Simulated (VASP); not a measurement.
These are LDA (Ceperley-Alder, Perdew-Zunger), VASP's LDA PAW potentials (set 64) (plane waves; VASP) values and carry that method's errors.

The input files of a VASP run:

KPOINTS:
```
Automatic mesh
0
G
 5 5 5
0 0 0
```

### POSCAR
```
RuSi
1.0
  4.6364738587   0.0000000000   0.0000000000
  0.0000000000   4.6364738587   0.0000000000
  0.0000000000   0.0000000000   4.6364738587
Si Ru
4 4
Direct
  0.1610864202   0.3389135798   0.6610864202
  0.6610864202   0.1610864202   0.3389135798
  0.8389135798   0.8389135798   0.8389135798
  0.3389135798   0.6610864202   0.1610864202
  0.8672812482   0.6327187518   0.3672812482
  0.3672812482   0.8672812482   0.6327187518
  0.1327187518   0.1327187518   0.1327187518
  0.6327187518   0.3672812482   0.8672812482
```

**INCAR**
```
# general
SYSTEM   =  RuSi
PREC     =  Accurate
ENCUT    =  500
LREAL    =  .FALSE.
LASPH    =  .TRUE.

# electronic loop
EDIFF    =  1E-6
NELM     =  100
ALGO     =  Normal
LMAXMIX  =  4

# smearing
ISMEAR   =  0
SIGMA    =  0.05

# ions
IBRION   =  2
NSW      =  40
ISIF     =  3
EDIFFG   =  -0.02
PSTRESS  =  100

# output
LWAVE    =  .FALSE.
LCHARG   =  .FALSE.
```

POTCAR, in this order: Si Ru_pv (LDA.64 set). Program: vasp_std.

Output of the run:

File OSZICAR:
```
       N       E                     dE             d eps       ncg     rms          rms(c)
DAV:   1     0.726165581092E+03    0.72617E+03   -0.40083E+04   986   0.166E+03
DAV:   2    -0.355640707096E+02   -0.76173E+03   -0.74534E+03   976   0.490E+02
DAV:   3    -0.744662484384E+02   -0.38902E+02   -0.38228E+02  1156   0.980E+01
DAV:   4    -0.753089979916E+02   -0.84275E+00   -0.84005E+00  1124   0.135E+01
DAV:   5    -0.753242640610E+02   -0.15266E-01   -0.15259E-01  1217   0.189E+00    0.364E+01
DAV:   6    -0.726729870488E+02    0.26513E+01   -0.19948E+01  1075   0.259E+01    0.857E+00
DAV:   7    -0.722547920146E+02    0.41820E+00   -0.26527E+00  1069   0.927E+00    0.829E+00
DAV:   8    -0.721334915927E+02    0.12130E+00   -0.40709E-01  1049   0.345E+00    0.727E-01
DAV:   9    -0.721316046054E+02    0.18870E-02   -0.17460E-02  1184   0.655E-01    0.448E-01
DAV:  10    -0.721308668235E+02    0.73778E-03   -0.27094E-03  1081   0.337E-01    0.134E-01
DAV:  11    -0.721308425466E+02    0.24277E-04   -0.26459E-04  1113   0.896E-02    0.582E-02
DAV:  12    -0.721308424612E+02    0.85345E-07   -0.14635E-05  1113   0.233E-02    0.137E-02
DAV:  13    -0.721308415750E+02    0.88622E-06   -0.37491E-06   873   0.120E-02
   1 F= -.65909947E+02 E0= -.65909942E+02  d E =-.659099E+02
       N       E                     dE             d eps       ncg     rms          rms(c)
DAV:   1    -0.754163129334E+02   -0.32855E+01   -0.73382E+01   997   0.670E+01    0.234E+01
DAV:   2    -0.719180582849E+02    0.34983E+01   -0.25391E+01   994   0.321E+01    0.629E+00
DAV:   3    -0.716789042632E+02    0.23915E+00   -0.11754E+00  1005   0.644E+00    0.205E+00
DAV:   4    -0.716473442794E+02    0.31560E-01   -0.22667E-01  1025   0.211E+00    0.945E-01
DAV:   5    -0.716489780949E+02   -0.16338E-02   -0.91191E-03  1132   0.517E-01    0.787E-01
DAV:   6    -0.716500967601E+02   -0.11187E-02   -0.42029E-03  1082   0.304E-01    0.669E-02
DAV:   7    -0.716500607400E+02    0.36020E-04   -0.26662E-04  1076   0.676E-02    0.209E-02
DAV:   8    -0.716500591102E+02    0.16298E-05   -0.18444E-05  1075   0.213E-02    0.119E-02
DAV:   9    -0.716500590497E+02    0.60511E-07   -0.14183E-06   579   0.821E-03
   2 F= -.65770210E+02 E0= -.65770207E+02  d E =0.139737E+00
       N       E                     dE             d eps       ncg     rms          rms(c)
DAV:   1    -0.741586584911E+02   -0.25086E+01   -0.39124E+01   986   0.498E+01    0.133E+01
DAV:   2    -0.723509677401E+02    0.18077E+01   -0.19043E+01   991   0.261E+01    0.415E+00
DAV:   3    -0.720699250369E+02    0.28104E+00   -0.12494E+00  1005   0.641E+00    0.128E+00
DAV:   4    -0.720594294138E+02    0.10496E-01   -0.18321E-01  1021   0.147E+00    0.588E-01
DAV:   5    -0.720573843078E+02    0.20451E-02   -0.25962E-02  1081   0.995E-01    0.302E-01
DAV:   6    -0.720581489122E+02   -0.76460E-03   -0.15609E-03  1115   0.220E-01    0.764E-02
DAV:   7    -0.720582035670E+02   -0.54655E-04   -0.31859E-04  1118   0.828E-02    0.228E-02
DAV:   8    -0.720582024362E+02    0.11308E-05   -0.37213E-05  1009   0.296E-02    0.118E-02
DAV:   9    -0.720582024257E+02    0.10513E-07   -0.40566E-06   814   0.119E-02
   3 F= -.65934845E+02 E0= -.65934841E+02  d E =-.248980E-01
       N       E                     dE             d eps       ncg     rms          rms(c)
DAV:   1    -0.720563928996E+02    0.18095E-02   -0.23439E-03  1001   0.381E-01    0.114E-01
DAV:   2    -0.720562811186E+02    0.11178E-03   -0.10099E-03  1003   0.195E-01    0.340E-02
DAV:   3    -0.720562677841E+02    0.13335E-04   -0.62139E-05  1009   0.457E-02    0.882E-03
DAV:   4    -0.720562670462E+02    0.73794E-06   -0.97156E-06   938   0.115E-02
   4 F= -.65934850E+02 E0= -.65934845E+02  d E =-.249029E-01
       N       E                     dE             d eps       ncg     rms          rms(c)
DAV:   1    -0.720544027693E+02    0.18650E-02   -0.24076E-03   992   0.387E-01    0.114E-01
DAV:   2    -0.720542873810E+02    0.11539E-03   -0.10394E-03  1005   0.198E-01    0.358E-02
DAV:   3    -0.720542737562E+02    0.13625E-04   -0.63686E-05  1008   0.463E-02    0.944E-03
DAV:   4    -0.720542730926E+02    0.66364E-06   -0.10408E-05   947   0.119E-02    0.330E-03
DAV:   5    -0.720542730264E+02    0.66169E-07   -0.74997E-07   509   0.534E-03
   5 F= -.65934834E+02 E0= -.65934830E+02  d E =-.248875E-01
       N       E                     dE             d eps       ncg     rms          rms(c)
DAV:   1    -0.720477521760E+02    0.65209E-02   -0.65801E-01  1155   0.926E+00    0.240E-01
DAV:   2    -0.720510712365E+02   -0.33191E-02   -0.42817E-02   958   0.144E+00    0.837E-02
DAV:   3    -0.720510614259E+02    0.98106E-05   -0.60341E-04  1225   0.145E-01    0.505E-02
DAV:   4    -0.720510362205E+02    0.25205E-04   -0.13159E-04  1011   0.511E-02    0.144E-02
DAV:   5    -0.720510345023E+02    0.17182E-05   -0.17517E-05  1043   0.256E-02    0.128E-02
DAV:   6    -0.720510343569E+02    0.14533E-06   -0.13669E-06   568   0.794E-03
   6 F= -.65936776E+02 E0= -.65936772E+02  d E =-.194192E-02
       N       E                     dE             d eps       ncg     rms          rms(c)
DAV:   1    -0.720362704298E+02    0.14764E-01   -0.15568E+00  1155   0.142E+01    0.371E-01
DAV:   2    -0.720441061668E+02   -0.78357E-02   -0.10142E-01   958   0.221E+00    0.128E-01
DAV:   3    -0.720440847837E+02    0.21383E-04   -0.14328E-03  1233   0.224E-01    0.776E-02
DAV:   4    -0.720440250666E+02    0.59717E-04   -0.31217E-04  1011   0.785E-02    0.218E-02
DAV:   5    -0.720440211399E+02    0.39267E-05   -0.40429E-05  1051   0.388E-02    0.197E-02
DAV:   6    -0.720440208351E+02    0.30475E-06   -0.35077E-06   883   0.123E-02
   7 F= -.65937724E+02 E0= -.65937719E+02  d E =-.288971E-02
       N       E                     dE             d eps       ncg     rms          rms(c)
DAV:   1    -0.720447963221E+02   -0.77518E-03   -0.17642E-02  1155   0.152E+00    0.384E-02
DAV:   2    -0.720448847742E+02   -0.88452E-04   -0.11378E-03   952   0.235E-01    0.139E-02
DAV:   3    -0.720448844799E+02    0.29434E-06   -0.15902E-05  1217   0.235E-02    0.822E-03
DAV:   4    -0.720448838015E+02    0.67836E-06   -0.33418E-06   811   0.832E-03
   8 F= -.65937740E+02 E0= -.65937735E+02  d E =-.290607E-02
```

OUTCAR:
```
------------------------ aborting loop because EDIFF is reached ----------------------------------------
  FORCE on cell =-STRESS in cart. coord.  units (eV):
  Direction    XX          YY          ZZ          XY          YZ          ZX
  --------------------------------------------------------------------------------------
  Total        6.2344118      6.2344118      6.2344118      0.0000000      0.0000000     -0.0000000
  in kB      102.0839235    102.0839235    102.0839235      0.0000000      0.0000000     -0.0000000
  external PRESSURE =       2.0839235 kB  Pullay stress =     100.0000000 kB
  volume of cell :       97.85
      direct lattice vectors                 reciprocal lattice vectors
     4.608039968  0.000000000  0.000000000     0.217012007 -0.000000000 -0.000000000
     0.000000000  4.608039968 -0.000000000    -0.000000000  0.217012007  0.000000000
     0.000000000 -0.000000000  4.608039968    -0.000000000  0.000000000  0.217012007
 POSITION                                       TOTAL-FORCE (eV/Angst)
 -----------------------------------------------------------------------------------
      0.73901      1.56501      3.04303         0.009065     -0.009065      0.009065
      3.04303      0.73901      1.56501         0.009065      0.009065     -0.009065
      3.86903      3.86903      3.86903        -0.009065     -0.009065     -0.009065
      1.56501      3.04303      0.73901        -0.009065      0.009065      0.009065
      3.99026      2.92180      1.68624        -0.007391      0.007391     -0.007391
      1.68624      3.99026      2.92180        -0.007391     -0.007391      0.007391
      0.61778      0.61778      0.61778         0.007391      0.007391      0.007391
      2.92180      1.68624      3.99026         0.007391     -0.007391     -0.007391
 -----------------------------------------------------------------------------------
    total drift:                               -0.000000      0.000000     -0.000000
  FREE ENERGIE OF THE ION-ELECTRON SYSTEM (eV)
  ---------------------------------------------------
  free  energy   TOTEN  =       -72.0448838015 eV

  energy  without entropy=      -72.0448732004  energy(sigma->0) =      -72.04487850
  enthalpy is  TOTEN    =       -65.9377402360 eV   P V=        6.1071435655

 reached required accuracy - stopping structural energy minimisation
```
(Selected blocks of OUTCAR.)

CONTCAR:
```
RuSi
   1.00000000000000
     4.6080399677141095    0.0000000000000000    0.0000000000000000
     0.0000000000000000    4.6080399677141095   -0.0000000000000000
     0.0000000000000000   -0.0000000000000000    4.6080399677141095
  Si              Ru
     4     4
Direct
     0.1603742859167699    0.3396257140832301    0.6603742859167699
     0.6603742859167699    0.1603742859167699    0.3396257140832301
     0.8396257140832301    0.8396257140832301    0.8396257140832301
     0.3396257140832301    0.6603742859167699    0.1603742859167699
     0.8659347219645541    0.6340652780354459    0.3659347219645541
     0.3659347219645541    0.8659347219645541    0.6340652780354459
     0.1340652780354459    0.1340652780354459    0.1340652780354459
     0.6340652780354459    0.3659347219645541    0.8659347219645541
```

The compound is RuSi in the B20 structure. This run relaxes it under an external pressure of 10 GPa. Symmetry was kept, so distortions that lower it aren't found.
